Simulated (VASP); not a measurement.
# LuI3 in VASP: a series of runs, part 2 of 2

VASP 6.6.1.

## Step 5: Single point, PBEsol

This run uses another cell than the first one, of 30.75 Å³/atom.

File INCAR:

```
  PREC = Accurate
  ENCUT = 520
  EDIFF = 1E-6
  ISMEAR = 0
  SIGMA = 0.05
  LREAL = False
  LASPH = True
  NELM = 100
  ALGO = Normal
  ISIF = 2
  LWAVE = False
  LCHARG = False
  GGA = PS
  NBANDS = 31
```

File KPOINTS:

```
Automatic mesh
0
Gamma
  8 8 8
```

File POSCAR:

```
LuI3
1.0
    0.0000000000      3.9087207359      3.9087207359
    4.0259823580      0.0000000000      3.9087207359
    4.0259823580      3.9087207359      0.0000000000
Lu I
1 3
Direct
    0.0000000000      0.0000000000      0.0000000000
    0.5000000000      0.5000000000      0.5000000000
    0.2500000000      0.2500000000      0.2500000000
    0.7500000000      0.7500000000      0.7500000000
```

Potentials or basis: VASP PAW PBE potentials, release 64 (Lu, I).

Command:

```sh
$ cat potpaw_PBE.64/Lu/POTCAR potpaw_PBE.64/I/POTCAR > POTCAR
$ mpirun -np 1 vasp_std > vasp.out
```

OUTCAR:

```text
PREC = Accurate
   ENCUT = 520
   EDIFF = 1E-6
   ISMEAR = 0
   LREAL = False
   LASPH = True
   NELM = 100
   ISIF = 2
   GGA = PS

 ion  position               nearest neighbor table
   1  0.000  0.000  0.000-   4 3.42   4 3.42   4 3.42   3 3.42   4 3.42   3 3.42   3 3.42   3 3.42

   2  0.500  0.500  0.500-   3 3.42   3 3.42   3 3.42   3 3.42   4 3.42   4 3.42   4 3.42   4 3.42

   3  0.250  0.250  0.250-   1 3.42   1 3.42   1 3.42   1 3.42   2 3.42   2 3.42   2 3.42   2 3.42

   4  0.750  0.750  0.750-   2 3.42   2 3.42   2 3.42   1 3.42   2 3.42   1 3.42   1 3.42   1 3.42

  LATTYP: Found a body centered tetragonal cell.
 ALAT       =     5.5277658762
 C/A-ratio  =     1.4566399693

  Lattice vectors:

 A1 = (   4.0259823580,   0.0000000000,   3.9087207359)
 A2 = (   4.0259823580,   0.0000000000,  -3.9087207359)
 A3 = (  -4.0259823580,   3.9087207359,   0.0000000000)

Analysis of symmetry for initial positions (statically):
=====================================================================
 Subroutine PRICEL returns:
 Original cell was already a primitive cell.

 Routine SETGRP: Setting up the symmetry group for a
 body centered tetragonal supercell.

 Subroutine GETGRP returns: Found 16 space group operations
 (whereof 16 operations were pure point group operations)
 out of a pool of 16 trial point group operations.

The static configuration has the point symmetry D_4h.

Analysis of symmetry for dynamics (positions and initial velocities):
=====================================================================
 Subroutine PRICEL returns:
 Original cell was already a primitive cell.

 Routine SETGRP: Setting up the symmetry group for a
 body centered tetragonal supercell.

 Subroutine GETGRP returns: Found 16 space group operations
 (whereof 16 operations were pure point group operations)
 out of a pool of 16 trial point group operations.

[... 117 lines left out ...]
   EMIN   =  10.00;   EMAX   =-10.00  energy-range for DOS
   EFERMI =   0.00;   METHOD = LEGACY
   ISMEAR =     0;   SIGMA  =   0.05  broadening in eV -4-tet -1-fermi 0-gaus
   EFERMI_NEDOS =   21; number of points for ismear=-14 and -15
   IALGO  =     38    algorithm
   IMIX   =      4    mixing-type and parameters
     AMIX     =   0.40;   BMIX     =  1.00
     AMIX_MAG =   1.60;   BMIX_MAG =  1.00
  volume/ion in A,a.u.               =      30.75       207.54
  Fermi-wavevector in a.u.,A,eV,Ry     =   1.179425  2.228790 18.926299  1.391044
  Thomas-Fermi vector in A             =   2.315736
   LORBIT       =      0    0 simple, 1 ext, 2 COOP (PROOUT), +10 PAW based schemes
   GGA     = PS    functional components
   LHFCALC =     F    Hartree Fock is set to
   AEXX    =    0.0000 exact exchange contribution
   IVDW    =     0    specifies the selected vdW correction
   LEPSILON=     F    determine dielectric tensor
   LRPA    =     F    only Hartree local field effects (RPA)
 non-spin polarized calculation
 Gauss-broadening in eV      SIGMA  =   0.05
  energy-cutoff  :      520.00
  volume of cell :      123.02
 maximum number of plane-waves:      3333
 NGX is ok and might be reduce to    42
   NGX = 21   NGY = 21   NGZ = 21

 number of electron      46.0000008 magnetization

 Free energy of the ion-electron system (eV)
  ---------------------------------------------------
  ext. energy  EPLUGINS =         0.00000000
  ---------------------------------------------------
  free energy    TOTEN  =       -12.71740127 eV

  energy without entropy =      -12.71740127  energy(sigma->0) =      -12.71740127

 E-fermi :   5.7723     XC(G=0):  -9.9740

 val. band max:        5.5080108441   @ k =   0.5000   0.5000   0.0000
 cond. band min:       6.2807237603   @ k =   0.0000   0.0000   0.0000
 fundamental gap:      0.7727129162
 Fermi energy:         5.7722561173

 k-point     1 :       0.0000    0.0000    0.0000
  band No.  band energies     occupation
      1     -52.3273      2.00000
      2     -22.8860      2.00000
      3     -22.8843      2.00000
      4     -22.8843      2.00000
      5      -8.5681      2.00000
      6      -6.8053      2.00000
[... 805 lines left out ...]
     30      10.4611      0.00000
     31      10.7225      0.00000

 [... further k-points ...]
[... 5 lines left out ...]
  --------------------------------------------------------------------------------------
  -------------------------------------------------------------------------------------
  Total       -1.0849469     -0.9337213     -0.9337213      0.0000000      0.0000000     -0.0000000
  in kB      -14.1301866    -12.1606476    -12.1606476      0.0000000      0.0000000     -0.0000000
  external PRESSURE =     -12.8171606 kB  Pullay stress =       0.0000000 kB

 VOLUME and BASIS-vectors are now :
 -----------------------------------------------------------------------------
  energy-cutoff  :      520.00
  volume of cell :      123.02
      direct lattice vectors                 reciprocal lattice vectors
     0.000000000  3.908720736  3.908720736    -0.124193291  0.127919090  0.127919090
     4.025982358  0.000000000  3.908720736     0.124193291 -0.127919090  0.127919090
     4.025982358  3.908720736  0.000000000     0.124193291  0.127919090 -0.127919090

 POSITION                                       TOTAL-FORCE (eV/Angst)
 -----------------------------------------------------------------------------------
      0.00000      0.00000      0.00000         0.000000      0.000000     -0.000000
      4.02598      3.90872      3.90872         0.000000      0.000000     -0.000000
      2.01299      1.95436      1.95436         0.000000     -0.000000      0.000000
      6.03897      5.86308      5.86308         0.000000      0.000000      0.000000
 -----------------------------------------------------------------------------------
    total drift:                               -0.000000      0.000000      0.000000

  FREE ENERGIE OF THE ION-ELECTRON SYSTEM (eV)
  ---------------------------------------------------
  free  energy   TOTEN  =       -12.7174012676 eV

  energy  without entropy=      -12.7174012676  energy(sigma->0) =      -12.71740127
```

Run time: 3.8 min. Hardware: 1 thread of Intel Xeon Platinum 8259CL at 2.50GHz (Skylake/Cascade Lake), shared host; peak memory 0.4 GiB.

What came out:

- Free energy: -12.7174 eV
- Pressure: -1.3 GPa
- Band gap on the k mesh: 0.77 eV (least direct gap 0.83 eV)

Levels at points of the mesh, in eV from the valence-band top:
```tsv
k point	band 19	band 20	band 21	band 22	band 23	band 24	band 25	band 26	band 27	band 28
(0.00, 0.00, 0.00)	-3.25	-3.25	-1.12	-1.10	-1.10	0.77	0.94	0.94	3.57	3.57
(0.50, 0.00, 0.00)	-3.19	-2.50	-1.05	-0.87	-0.38	2.10	2.55	2.66	2.68	3.49
(0.50, 0.50, 0.00)	-1.94	-1.91	-1.21	-0.14	0.00	0.83	1.68	2.06	2.57	2.64
(0.00, 0.50, 0.50)	-1.98	-1.82	-1.41	-0.17	-0.17	0.86	1.64	1.92	2.47	2.47
```

Caveat: the PAW data sets were made with another functional, which shifts forces and pressure a little; spin-orbit coupling is left out, which moves the levels of the heavy elements. A k mesh can miss the band edges.

## Step 6: The runs side by side

| cell | gap on the mesh (eV) | pressure (GPa) |
| --- | --- | --- |
| a = 5.491 Å, angles 60.0°, 4 atoms, atomic positions A | 0.90 | 1.0 |
| a = 5.528 Å, angles 60.0°, 4 atoms, atomic positions A | 0.94 | 0.0 |
| a = 5.528 Å, angles 60.0°, 4 atoms, atomic positions B | 0.94 | 0.0 |
| a = 5.528, b = 5.611, c = 5.611 Å, angles 59.0, 60.5, 60.5°, 4 atoms, atomic positions A | 0.77 | -1.3 |

Alike in all rows: task single point; level PBEsol; potentials or basis VASP PAW PBE potentials, release 64 (Lu, I); no spin polarisation; k mesh 8 × 8 × 8; cutoff (eV) 520; smearing gaussian 0.05 eV.

Caveats: the PAW data sets were made with another functional, which shifts forces and pressure a little; spin-orbit coupling is left out, which moves the levels of the heavy elements.

Total energies depend on the potentials used, so only differences within one code and one set of settings carry meaning.
